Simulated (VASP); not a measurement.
Set up this calculation in VASP 6.6.1, as the native input.

| Property | Result |
| --- | --- |
| Task | single point |
| Functional | PBEsol |
| Potentials or basis | VASP PAW PBE potentials, release 64 (B, Ir) |
| Cutoff | 520 eV |
| k mesh | 14 × 14 × 13 |
| Occupations | fermi-dirac, width 0.05 eV |
| Spin | no spin polarisation |
| Dipole correction | no |
| Further INCAR settings | ALGO = Normal; EDIFF = 1e-07; NBANDS = 13 |

The structure of BIr lies in POSCAR:

```
BIr
1.0
    2.5645034593      0.0000000000      0.0000000000
   -1.2822517296      2.2209251439      0.0000000000
    0.0000000000      0.0000000000      2.4722799902
B Ir
1 1
Direct
    0.0000000000      0.0000000000      0.5000000000
    0.6666666667      0.3333333333      0.0000000000
```

One way to write it, as run:

INCAR

```
  PREC = Accurate
  ENCUT = 520
  EDIFF = 1E-7
  ISMEAR = -1
  SIGMA = 0.05
  LREAL = F
  LASPH = T
  NELM = 100
  ALGO = Normal
  ISIF = 2
  LWAVE = F
  LCHARG = F
  GGA = PS
  NBANDS = 13
```

KPOINTS

```
Automatic mesh
0
Gamma
  14 14 13
```

Potentials or basis: VASP PAW PBE potentials, release 64 (B, Ir).

Launch:

```console
$ cat potpaw_PBE.64/B/POTCAR potpaw_PBE.64/Ir/POTCAR > POTCAR
$ mpirun -np 1 vasp_std > vasp.out
```

Results of the run:

```
Pressure               : 342.2 GPa
Band gap on the k mesh : zero (bands 6 and 7 overlap by 2.16 eV)
```

Caveat: the cell stands under pressure; the PAW data sets were made with another functional, which shifts forces and pressure a little; spin-orbit coupling is left out, which moves the levels of the heavy elements.

Wall time 41 s on 1 thread of Intel Xeon 8259CL (shared host), peak memory 0.15 GiB.
